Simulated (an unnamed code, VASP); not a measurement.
One calculation of BaYb2N4, two programs

```
CELL_PARAMETERS angstrom
-2.89225 2.89225 3.13875
2.89225 -2.89225 3.13875
2.89225 2.89225 -3.13875
ATOMIC_POSITIONS crystal
Ba 0.00000 0.00000 0.00000
Yb 0.75000 0.25000 0.50000
Yb 0.25000 0.75000 0.50000
N 0.27807 0.27807 0.55614
N 0.27807 0.72193 0.00000
N 0.72193 0.72193 0.44386
N 0.72193 0.27807 0.00000
```

Change from the starting cell: species swapped into the ErV2Ga4 type (I4/mmm, No. 139).

Alike in both runs: functional PBE; k mesh 4 × 4 × 4; occupations gaussian, width 0.1 eV; no spin polarisation.

The unnamed code relaxed the structure, and its values are those at the end. VASP's run is a single point on that final structure, the one shown.

|  | VASP | unnamed code |
| --- | --- | --- |
| version | VASP 6.6.1 | unnamed code |
| potentials or method | VASP PAW PBE potentials, release 64 (Ba_sv, Yb, N) | scalar-relativistic, plane waves, PAW |
| plane-wave cutoff (eV) | 520 | 420 |
| valence electrons in the cell | 78 | 78 |

```csv
,VASP,unnamed code,unnamed code less VASP
gap on the k mesh at the Fermi level (eV),none,none,-
pressure (GPa),3.2,0.2,-3.03
rms of the force components (eV/Å),0.230,0.020,-0.2094
```

A gap of «none» marks a metal or a gap that the smearing closes. The functional is the same, so the differences come from potentials, cutoffs and numerics.

Caveats: the k mesh is coarse (spacing up to 0.38 Å⁻¹), so the values aren't converged; without U or exact exchange the f levels are misplaced, which can close gaps and shift moments and volumes. Spin polarisation is off, so any magnetic state and its effect on volume and gap are missing. Spin-orbit coupling is left out, which matters for the levels of Ba, Yb.

Cost of the runs:

- unnamed code: 82 s of wall time on 1 thread of an Arm Neoverse V1, started by `dft run input.yaml --threads 1 --pin off --max-ram 2048MiB --backend cpu --events-out ev --progress --plain --runs-dir out`.

Each run was timed once on a shared host, so it is rough. The unnamed code's time covers its whole relaxation, of 11 steps. The unnamed code was a development build. These times show the scale of the cost.
